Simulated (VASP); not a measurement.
# CdInI3 (R-3m) in VASP: single point with PBEsol

Aim: the single point of CdInI3 with PBEsol.

Program: VASP 6.6.1. These are calculated values, not measurements. Logs are shortened: lines on timing, memory, paths and dates and some standing lists are left out, and cuts for length are marked.

## Step 1: The cell of the first run

It takes space group R-3m (No. 166, trigonal). The conventional cell has a = 8.171 Å, b = 8.171 Å, c = 20.014 Å, α = 90.00°, β = 90.00°, γ = 120.00°. In (site symmetry 3m) has 12 I at 4.04 to 4.13 Å and 8 Cd at 4.96 to 5.04 Å within 5.3 Å. Cd (site symmetry -3m) has 6 I at 2.89 Å within 3.8 Å. Cd (site symmetry -3m) has 6 I at 2.89 Å within 3.8 Å. I (site symmetry m) has 2 Cd at 2.89 Å within 3.8 Å.

## Step 2: Single point, PBEsol (atoms displaced along a vibrational mode)

The input, INCAR:

```
PREC = Accurate
ENCUT = 520
EDIFF = 1E-7
ISMEAR = 1
SIGMA = 0.2
LREAL = False
LASPH = True
NELM = 60
ALGO = Normal
ISIF = 2
LWAVE = False
LCHARG = False
GGA = PS
NBANDS = 57
```

The input, KPOINTS:

```
regular mesh
0
Gamma
  6 6 6
```

The input, POSCAR:

```
CdInI3
1.0
    5.7775753210      5.7775753210      0.0000000000
    5.7775753210      0.0000000000      5.7775753210
    5.7775753210      0.0000000000     -5.7775753210
In Cd I
2 2 6
Direct
   -0.0039971804      0.5019985902      0.5059957706
    0.0039971804     -0.0019985902      0.9940042294
    0.5000000000      0.2500000000      0.7500000000
    0.5000000000      0.7500000000      0.2500000000
    0.4989022397      0.5010977603      0.5010977603
    0.5010977603     -0.0010977603     -0.0010977603
    0.0000000000      0.5000000000     -0.0010977603
    0.0000000000      0.0000000000      0.5010977603
    0.5010977603      0.5000000000     -0.0010977603
    0.4989022397      0.0000000000      0.5010977603
```

Potentials or basis: VASP PAW PBE potentials, release 64 (In_d, Cd, I).

The run is started by

```console
> cat potpaw_PBE.64/In_d/POTCAR potpaw_PBE.64/Cd/POTCAR potpaw_PBE.64/I/POTCAR > POTCAR
> mpirun -np 1 vasp_std > vasp.out
```

OUTCAR:

```text
PREC = Accurate
   ENCUT = 520
   EDIFF = 1E-7
   ISMEAR = 1
   LREAL = False
   LASPH = True
   NELM = 60
   ISIF = 2
   GGA = PS

 ion  position               nearest neighbor table
   1  0.996  0.502  0.506-
   2  0.004  0.998  0.994-
   3  0.500  0.250  0.750-   5 2.89   6 2.89   8 2.89   9 2.89  10 2.89   7 2.89
   4  0.500  0.750  0.250-   5 2.89   6 2.89   7 2.89   9 2.89  10 2.89   8 2.89
   5  0.499  0.501  0.501-   3 2.89   4 2.89
   6  0.501  0.999  0.999-   3 2.89   4 2.89
   7  0.000  0.500  0.999-   3 2.89   4 2.89
   8  0.000  0.000  0.501-   4 2.89   3 2.89
   9  0.501  0.500  0.999-   3 2.89   4 2.89
  10  0.499  0.000  0.501-   3 2.89   4 2.89

  LATTYP: Found a face centered cubic cell.
 ALAT       =    11.5551506420

  Lattice vectors:

 A1 = (   5.7775753210,   5.7775753210,   0.0000000000)
 A2 = (   5.7775753210,   0.0000000000,  -5.7775753210)
 A3 = (   0.0000000000,   5.7775753210,  -5.7775753210)

Analysis of symmetry for initial positions (statically):
=====================================================================
 Subroutine PRICEL returns:
 Original cell was already a primitive cell.

 Routine SETGRP: Setting up the symmetry group for a
 face centered cubic supercell.

 Subroutine GETGRP returns: Found 12 space group operations
 (whereof  6 operations were pure point group operations)
 out of a pool of 48 trial point group operations.

The static configuration has the point symmetry C_3v.
 The point group associated with its full space group is D_3d.

Analysis of symmetry for dynamics (positions and initial velocities):
=====================================================================
 Subroutine PRICEL returns:
 Original cell was already a primitive cell.

 Routine SETGRP: Setting up the symmetry group for a
 face centered cubic supercell.

 Subroutine GETGRP returns: Found 12 space group operations
 (whereof  6 operations were pure point group operations)
 out of a pool of 48 trial point group operations.

The dynamic configuration has the point symmetry C_3v.
 The point group associated with its full space group is D_3d.

 Subroutine INISYM returns: Found 12 space group operations
 (whereof  6 operations are pure point group operations),
 and found     1 'primitive' translations

----------------------------------------------------------------------------------------

                                     Primitive cell

  volume of cell :     385.7153

  direct lattice vectors                    reciprocal lattice vectors
     5.777575321  5.777575321  0.000000000     0.000000000  0.173082988  0.000000000
     5.777575321  0.000000000  5.777575321     0.086541494 -0.086541494  0.086541494
     5.777575321  0.000000000 -5.777575321     0.086541494 -0.086541494 -0.086541494

  length of vectors
     8.170725377  8.170725377  8.170725377     0.173082988  0.149894265  0.149894265

  position of ions in fractional coordinates (direct lattice)
     0.996002820  0.501998590  0.505995771
     0.003997180  0.998001410  0.994004229
     0.500000000  0.250000000  0.750000000
     0.500000000  0.750000000  0.250000000
     0.498902240  0.501097760  0.501097760
     0.501097760  0.998902240  0.998902240
     0.000000000  0.500000000  0.998902240
     0.000000000  0.000000000  0.501097760
     0.501097760  0.500000000  0.998902240
     0.498902240  0.000000000  0.501097760

  ion indices of the primitive-cell ions
   primitive index   ion index
                 1           1
                 2           2
                 3           3
                 4           4
                 5           5
                 6           6
                 7           7
                 8           8
                 9           9
                10          10

----------------------------------------------------------------------------------------

 KPOINTS: regular mesh

Automatic generation of k-mesh.
 Grid dimensions read from file:
 generate k-points for:    6    6    6

 Generating k-lattice:

  Cartesian coordinates                     Fractional coordinates (reciprocal lattice)
     0.000000000  0.028847165  0.000000000     0.166666667  0.000000000  0.000000000
     0.014423582 -0.014423582  0.014423582     0.000000000  0.166666667  0.000000000
     0.014423582 -0.014423582 -0.014423582     0.000000000  0.000000000  0.166666667

  Length of vectors
     0.028847165  0.024982377  0.024982377

  Shift w.r.t. Gamma in fractional coordinates (k-lattice)
     0.000000000  0.000000000  0.000000000

 Subroutine IBZKPT returns following result:
 ===========================================

 Found     32 irreducible k-points:

 Following reciprocal coordinates:
            Coordinates               Weight
  0.000000  0.000000  0.000000      1.000000
  0.166667  0.000000  0.000000      6.000000
  0.333333  0.000000  0.000000      6.000000
  0.500000  0.000000  0.000000      3.000000
  0.000000  0.166667  0.000000      6.000000
  0.000000  0.000000 -0.166667      2.000000
[... 16 lines left out ...]
  0.000000  0.000000  0.500000      1.000000
  0.166667  0.500000  0.000000     12.000000
 [... further k-points ...]
   k-points           NKPTS =     32   k-points in BZ     NKDIM =     32   number of bands    NBANDS=     57
   number of dos      NEDOS =    301   number of ions     NIONS =     10
   total plane-waves  NPLWV = 262144
   dimension x,y,z NGX =    64 NGY =   64 NGZ =   64
   dimension x,y,z NGXF=   128 NGYF=  128 NGZF=  128
   ions per type =               2   2   6
   NGX,Y,Z   is equivalent  to a cutoff of  13.02, 13.02, 13.02 a.u.
   NGXF,Y,Z  is equivalent  to a cutoff of  26.04, 26.04, 26.04 a.u.
 SYSTEM =  unknown system
   PREC   = accura    normal or accurate (medium, high low for compatibility)
   ISTART =      0    job   : 0-new  1-cont  2-samecut
   ICHARG =      2    charge: 1-file 2-atom 10-const
   ISPIN  =      1    spin polarized calculation?
   LNONCOLLINEAR =      F non collinear calculations
   LSORBIT =      F    spin-orbit coupling
   LASPH  =      T    aspherical Exc in radial PAW
   ENCUT  =  520.0 eV  38.22 Ry    6.18 a.u.  15.19 15.19 15.19*2*pi/ulx,y,z
   NELM   =     60;   NELMIN=  2; NELMDL= -5     # of ELM steps
   EDIFF  = 0.1E-06   stopping-criterion for ELM
   LREAL  =      F    real-space projection
   EDIFFG = 0.1E-05   stopping-criterion for IOM
   NSW    =      0    number of steps for IOM
   IBRION =     -1    ionic relax: 0-MD 1-quasi-New 2-CG
   NFREE  =      0    steps in history (QN), initial steepest desc. (CG)
   ISIF   =      2    stress and relaxation
   ISYM   =      2    0-nonsym 1-usesym 2-fastsym
   POTIM  = 0.5000    time-step for ionic-motion
   TEBEG  =    0.0;   TEEND  =   0.0 temperature during run
   PSTRESS=    0.0 pullay stress
   NELECT =      92.0000    total number of electrons
   NUPDOWN=      -1.0000    fix difference up-down
   EMIN   =  10.00;   EMAX   =-10.00  energy-range for DOS
   EFERMI =   0.00;   METHOD = LEGACY
   ISMEAR =     1;   SIGMA  =   0.20  broadening in eV -4-tet -1-fermi 0-gaus
   EFERMI_NEDOS =   21; number of points for ismear=-14 and -15
   IALGO  =     38    algorithm
   IMIX   =      4    mixing-type and parameters
     AMIX     =   0.40;   BMIX     =  1.00
     AMIX_MAG =   1.60;   BMIX_MAG =  1.00
  volume/ion in A,a.u.               =      38.57       260.29
  Fermi-wavevector in a.u.,A,eV,Ry     =   1.015271  1.918583 14.024538  1.030774
  Thomas-Fermi vector in A             =   2.148547
   LORBIT       =      0    0 simple, 1 ext, 2 COOP (PROOUT), +10 PAW based schemes
   GGA     = PS    functional components
   LHFCALC =     F    Hartree Fock is set to
   AEXX    =    0.0000 exact exchange contribution
   IVDW    =     0    specifies the selected vdW correction
   LEPSILON=     F    determine dielectric tensor
   LRPA    =     F    only Hartree local field effects (RPA)
 non-spin polarized calculation
 Methfessel and Paxton  Order N= 1 SIGMA  =   0.20
  energy-cutoff  :      520.00
  volume of cell :      385.72
 maximum number of plane-waves:     10446
 NGX is ok and might be reduce to    64
   NGX = 31   NGY = 31   NGZ = 31

 number of electron      92.0000000 magnetization

 Free energy of the ion-electron system (eV)
  ---------------------------------------------------
  ext. energy  EPLUGINS =         0.00000000
  ---------------------------------------------------
  free energy    TOTEN  =       -22.28934033 eV

  energy without entropy =      -22.30887694  energy(sigma->0) =      -22.29585253

 E-fermi :   2.2330     XC(G=0):  -8.4878

 val. band max:        2.1652115981   @ k =   0.0000   0.0000   0.0000
 cond. band min:       2.6257234096   @ k =   0.0000   0.0000  -0.1667
 fundamental gap:      0.4605118115
 Fermi energy:         2.2329624728

 k-point     1 :       0.0000    0.0000    0.0000
  band No.  band energies     occupation
      1     -11.6520      2.00000
      2     -11.6520      2.00000
      3     -11.6519      2.00000
      4     -11.6516      2.00000
      5     -11.6516      2.00000
      6     -11.6493      2.00000
[... 49 lines left out ...]
     56       6.3494      0.00000
     57       7.4904      0.00000

 k-point     2 :       0.1667    0.0000    0.0000
  band No.  band energies     occupation
      1     -11.6520      2.00000
      2     -11.6514      2.00000
      3     -11.6514      2.00000
      4     -11.6513      2.00000
      5     -11.6512      2.00000
      6     -11.6494      2.00000
[... 49 lines left out ...]
     56       6.5800      0.00000
     57       7.8352      0.00000

 k-point     3 :       0.3333    0.0000    0.0000
  band No.  band energies     occupation
      1     -11.6521      2.00000
      2     -11.6509      2.00000
      3     -11.6506      2.00000
      4     -11.6503      2.00000
      5     -11.6503      2.00000
      6     -11.6499      2.00000
[... 1194 lines left out ...]
      1     -11.6505      2.00000
      2     -11.6505      2.00000
      3     -11.6505      2.00000
      4     -11.6505      2.00000
      5     -11.6504      2.00000
      6     -11.6501      2.00000
[... 49 lines left out ...]
     56       8.4527      0.00000
     57       8.4594      0.00000

 k-point    24 :       0.1667    0.5000    0.0000
  band No.  band energies     occupation
      1     -11.6509      2.00000
      2     -11.6508      2.00000
      3     -11.6507      2.00000
      4     -11.6503      2.00000
      5     -11.6503      2.00000
      6     -11.6502      2.00000
[... 49 lines left out ...]
     56       8.2792      0.00000
     57       8.5851      0.00000

 [... further k-points ...]

------------------------ aborting loop because EDIFF is reached ----------------------------------------

  FORCE on cell =-STRESS in cart. coord.  units (eV):
  Direction    XX          YY          ZZ          XY          YZ          ZX
  --------------------------------------------------------------------------------------
  -------------------------------------------------------------------------------------
  Total        0.2392194      0.2392194      0.2392194     -0.0000607      0.0000607     -0.0000607
  in kB        0.9936653      0.9936653      0.9936653     -0.0002522      0.0002522     -0.0002522
  external PRESSURE =       0.9936653 kB  Pullay stress =       0.0000000 kB

 VOLUME and BASIS-vectors are now :
 -----------------------------------------------------------------------------
  energy-cutoff  :      520.00
  volume of cell :      385.72
      direct lattice vectors                 reciprocal lattice vectors
     5.777575321  5.777575321  0.000000000     0.000000000  0.173082988  0.000000000
     5.777575321  0.000000000  5.777575321     0.086541494 -0.086541494  0.086541494
     5.777575321  0.000000000 -5.777575321     0.086541494 -0.086541494 -0.086541494

 POSITION                                       TOTAL-FORCE (eV/Angst)
 -----------------------------------------------------------------------------------
     11.57824      5.75448     -0.02309         0.023043     -0.023043     -0.023043
     11.53206      0.02309      0.02309        -0.023043      0.023043      0.023043
      8.66636      2.88879     -2.88879         0.000000     -0.000000     -0.000000
      8.66636      2.88879      2.88879         0.000000     -0.000000     -0.000000
      8.67271      2.88245      0.00000         0.007116     -0.007116      0.000004
     14.43760      2.89513      0.00000        -0.007116      0.007116     -0.000004
      8.66002      0.00000     -2.88245        -0.007116     -0.000004      0.007116
      2.89513      0.00000     -2.89513         0.007116      0.000004     -0.007116
     11.55515      2.89513     -2.88245         0.000004      0.007116      0.007116
      5.77758      2.88245     -2.89513        -0.000004     -0.007116     -0.007116
 -----------------------------------------------------------------------------------
    total drift:                                0.000000      0.000000     -0.000000

  FREE ENERGIE OF THE ION-ELECTRON SYSTEM (eV)
  ---------------------------------------------------
  free  energy   TOTEN  =       -22.2893403252 eV

  energy  without entropy=      -22.3088769380  energy(sigma->0) =      -22.29585253
```

Run time: 13 min. Hardware: 1 thread of Intel Xeon Platinum 8488C (Sapphire Rapids), shared host; peak memory 0.98 GiB.

What came out:

```yaml
Free_energy: -22.2893 eV
Pressure: 0.1 GPa
Largest_force: 0.040 eV/Å
Band_gap_on_the_k_mesh: zero (filled and empty bands touch)
```

Forces on the atoms (eV/Å):
```
In   0.023 -0.023 -0.023
In  -0.023  0.023  0.023
Cd   0.000  0.000  0.000
Cd   0.000  0.000  0.000
I    0.007 -0.007  0.000
I   -0.007  0.007  0.000
I   -0.007  0.000  0.007
I    0.007  0.000 -0.007
I    0.000  0.007  0.007
I    0.000 -0.007 -0.007
```

Levels at points of the mesh, in eV from the Fermi level:
```
           k point  band 44  band 45  band 46  band 47  band 48  band 49
(0.00, 0.00, 0.00)    -0.13    -0.07    -0.07    -0.07     3.93     3.93
(0.50, 0.00, 0.00)    -0.76    -0.14    -0.08     2.02     2.53     3.10
(0.00, 0.50, 0.00)    -0.45    -0.45    -0.44     2.04     2.04     2.54
(0.00, 0.00, 0.50)    -0.46    -0.44    -0.44     2.03     2.05     2.54
```

Caveat: the cell differs from its parent crystal (atoms displaced along a vibrational mode); the PAW data sets were made with another functional, which shifts forces and pressure a little; spin-orbit coupling is left out, which moves the levels of the heavy elements.

The gap in the log of VASP goes by the Fermi energy; the results here count the filled bands.